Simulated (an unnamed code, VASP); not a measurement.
# MoS2: VASP beside the unnamed code, part 3 of 3

Wanted: the spread between two codes on one cell, functional and k mesh. The cell is taken from a series of runs on this material, whose earlier steps may have relaxed, scaled, displaced or heated it; both programs get it as it stands.

VASP 6.6.1 and the unnamed code.

So far: Set-up; the unnamed code: zone-centre phonons, PBEsol, pair 1; VASP: zone-centre phonons, PBEsol, pair 1; Comparison.

## (5) VASP: zone-centre phonons, PBEsol, pair 2

Level of this step: PBEsol, no spin polarisation; plane waves and PAW (Mo_sv, S) (VASP).

Second derivatives magnify differences that forces hide, and they need a tight electronic threshold.

INCAR

```
SYSTEM = MoS2
PREC = Accurate
ENCUT = 500
EDIFF = 1E-08
NELM = 120
ISMEAR = 1
SIGMA = 0.2
LREAL = .FALSE.
ALGO = Normal
GGA = PS
NBANDS = 19
LASPH = .TRUE.
LORBIT = 11
LWAVE = .FALSE.
LCHARG = .FALSE.
ISIF = 2
IBRION = 8
GGA_COMPAT = .FALSE.
NELMDL = -8
KPAR = 2
```

POSCAR

```
MoS2
1.0
    3.1120395930      0.0000000000      0.0000000000
   -1.5560197965      2.6951053451      0.0000000000
    0.0000000000      0.0000000000     29.5040000000
Mo S
1 2
Direct
    0.0000000000      0.0000000000      0.3389370933
    0.3333333333      0.6666666667      0.3933825537
    0.6666666667      0.3333333333      0.2844916329
```

KPOINTS

```
Automatic mesh
0
Gamma
15 15 1
0 0 0
```

The projector-augmented-wave data sets are Mo_sv and S (PBE family, release 64).

Started as:

```
> mpirun -np 2 vasp_std
```

Numbers of over 12 decimals in the logs are rounded to 6 here.

Output:

```text
[banner, memory and clock lines left out]
running    2 mpi-ranks, on    1 nodes
[...]
[... a notice as in an earlier step ...]

 LDA part: xc-table for (Slater+PW92), standard interpolation
 POSCAR, INCAR and KPOINTS ok, starting setup
[...]
entering main loop
       N       E                     dE             d eps       ncg     rms          rms(c)
DAV:   1     0.149955626655E+03    0.14996E+03   -0.12810E+04  1450   0.100E+03
DAV:   2    -0.114735451647E+02   -0.16143E+03   -0.15854E+03  1457   0.217E+02
DAV:   3    -0.239080116623E+02   -0.12434E+02   -0.12335E+02  1373   0.564E+01
DAV:   4    -0.240798787477E+02   -0.17187E+00   -0.16977E+00  1368   0.727E+00
[...]
DAV:  28    -0.225688915189E+02   -0.42651E-07    0.49945E-10   857   0.615E-05    0.406E-05
DAV:  29    -0.225688915393E+02   -0.20386E-07    0.52880E-10   712   0.480E-05    0.101E-05
DAV:  30    -0.225688915451E+02   -0.57698E-08    0.60345E-10   739   0.279E-05
   1 F= -.22568892E+02 E0= -.22568411E+02  d E =-.144298E-02
[...]
RMM:  12    -0.905953497710E-01   -0.19512E-07   -0.53858E-09  8220   0.153E-05    0.311E-06
RMM:  13    -0.905953630469E-01   -0.13276E-07    0.55497E-09  7692   0.114E-05    0.888E-07
RMM:  14    -0.905953574609E-01    0.55859E-08    0.72171E-09  6725   0.885E-06    0.458E-07
 first order change of Fermi-energy   0.17939E-03
 force on displaced ion       2 direction 1 :  -6.131   0.001   0.004
 Linear response progress:
  Degree of freedom:   4/  4
       N       E                     dE             d eps       ncg     rms          rms(c)
RMM:   1    -0.177481494570E+00   -0.17748E+00   -0.12615E-01  2564   0.188E+00
RMM:   2    -0.159575393449E+00    0.17906E-01   -0.14836E-02  1707   0.622E-01    0.365E-01
RMM:   3    -0.159747342703E+00   -0.17195E-03   -0.95097E-04  1649   0.175E-01    0.254E-01
RMM:   4    -0.160191028790E+00   -0.44369E-03   -0.68950E-04  1598   0.150E-01    0.885E-02
[...]
RMM:  15    -0.159946306094E+00   -0.19148E-06   -0.18873E-08  1968   0.625E-05    0.761E-06
RMM:  16    -0.159946328449E+00   -0.22355E-07   -0.43112E-08  1825   0.184E-05    0.419E-06
RMM:  17    -0.159946321919E+00    0.65299E-08   -0.59750E-09  1808   0.143E-05    0.203E-06
 first order change of Fermi-energy  -0.54854E+00
 force on displaced ion       2 direction 3 :   0.000   0.000 -13.463
 Linear response finished
```

OUTCAR, selected parts (step 5):

```text
  Total        0.0038683      0.0038683     -0.0111643      0.0000000      0.0000000      0.0000000
  in kB        0.0250453      0.0250453     -0.0722840      0.0000000      0.0000000      0.0000000
  external PRESSURE =      -0.0073978 kB  Pullay stress =       0.0000000 kB

 POSITION                                       TOTAL-FORCE (eV/Angst)
 -----------------------------------------------------------------------------------
      0.00000      0.00000     10.00000        -0.000000     -0.000000      0.000000
     -0.00000      1.79674     11.60636         0.000000     -0.000000      0.003722
      1.55602      0.89837      8.39364        -0.000000      0.000000     -0.003722
 -----------------------------------------------------------------------------------
    total drift:                               -0.000000     -0.000000      0.000017

[... 2 further parts left out ...]
```

## (6) the unnamed code: zone-centre phonons, PBEsol, pair 2

The same cell, functional, mesh and smearing now go to the unnamed code, which takes its cutoff from its data sets.

The cell is taken from a series of runs on this material, whose earlier steps may have relaxed, scaled, displaced or heated it; both programs get it as it stands.

input.yaml

```yaml
crystal:
  lattice:
    - [3.112039593, 0.0, 0.0]
    - [-1.5560197965, 2.6951053451, 0.0]
    - [0.0, 0.0, 29.504]
  atoms:
    - { symbol: Mo, position: [0.0, 0.0, 0.3389370933] }
    - { symbol: S, position: [0.3333333333, 0.6666666667, 0.3933825537] }
    - { symbol: S, position: [0.6666666667, 0.3333333333, 0.2844916329] }
  periodic: [true, true, false]
kpoints:
  mp_grid: { grid: [15, 15, 1] }
hamiltonian:
  xc: pbesol
  pseudopotentials: { kind: paw, paw: { folder: soft_1 }, xc_functional: pbe }
scf:
  occupations: { method: methfessel_paxton, width: 0.2 }
output:
  eigenvalues: true
phonons:
  method: dfpt
```

Started as:

```
> dft run input.yaml --threads 4 --pin off --max-ram 16384MiB --backend cpu --events-out ev --progress --plain --runs-dir out
```

Output:

```text
[...]
Crystal: 3 atoms, lattice volume = 247.458 Å³
Basis set: ecut = 420 eV, 4803 PW (Γ), exchange–correlation on 48×48×400 points (8 copies of the dense FFT grid, shifted against one another)
Bands: 17, of which v1, the nominal top of the filled ones, is band 13 counted from 1 (12 counted from 0)
Symmetry: 12 space group operations
[...]
k-point 2: bands = [... 9 lower, -7.7772, -7.2306, -6.6420, -6.2977, -4.8713, -4.4808, -2.5299, -1.8981]
  k-point 63: bands = [... 9 lower, -9.3048, -9.0517, -8.0452, -5.4641, -4.9248, -3.2003, -2.9288, -0.9854]
[...]
ASR residual: 1.591e-4 → 0.000e0 eV/Å²; symmetrization residual: 1.290e-5 eV/Å²
[...]
ASR residual per site (eV/Å²): 1.59e-4 2.25e-5 2.24e-5
  Γ frequencies (cm⁻¹): 0.00 0.00 0.00 241.89 241.89 263.08 263.08 363.68 401.35
[...]
[key lines of the parts left out:]
SCF converged after 11 iterations
Free energy (F): -6669.320290 eV
Fermi energy:    -5.077090 eV
```

Elapsed: 50 s, on 4 threads of Arm Neoverse V2, shared host; peak memory 1.2 GiB.

## (7) Comparison

The two programs side by side:

```
                  quantity  unnamed  VASP  difference
optical mode 1 to 2 (cm⁻¹)   241.9  241.9     -0.01 %
optical mode 3 to 4 (cm⁻¹)   263.1  262.7     +0.16 %
     optical mode 5 (cm⁻¹)   363.7  363.2     +0.12 %
     optical mode 6 (cm⁻¹)   401.4  401.3     +0.00 %
```

Modes are paired by rising frequency, not by their patterns, so a pair may set unlike modes beside each other; they are those without the splitting of longitudinal modes. Where the cell holds vacuum, a pressure given here is an average over it and none of the material.

## (8) Outcome

| Property | Result |
| --- | --- |
| r.m.s. difference of the optical zone-centre modes, each program's sorted by frequency (zone-centre phonons, PBEsol, pair 1) | 0.35 cm⁻¹ |
| r.m.s. difference of the optical zone-centre modes, each program's sorted by frequency (zone-centre phonons, PBEsol, pair 2) | 0.31 cm⁻¹ |

**Reading.** The r.m.s. difference of the optical zone-centre modes, each program's sorted by frequency is 0.35 cm⁻¹ (zone-centre phonons, PBEsol, pair 1). How closely two codes agree says nothing of how well the functional describes the real material.

[Lines on the potential files, build, host, timing and source positions are cut from VASP's logs without a mark.]

[Logs are printed without paths, hosts, clocks, repeated set-up lines and the standing remarks that a program may print on its own settings, such as how far it seeks lower states.]

[Hosts, paths, dates, database ids (printed as entryN), source tags and the programs' standing remarks are cut or masked in the printed files.]

[VASP runs that did not converge can be left out without a line of their own.]
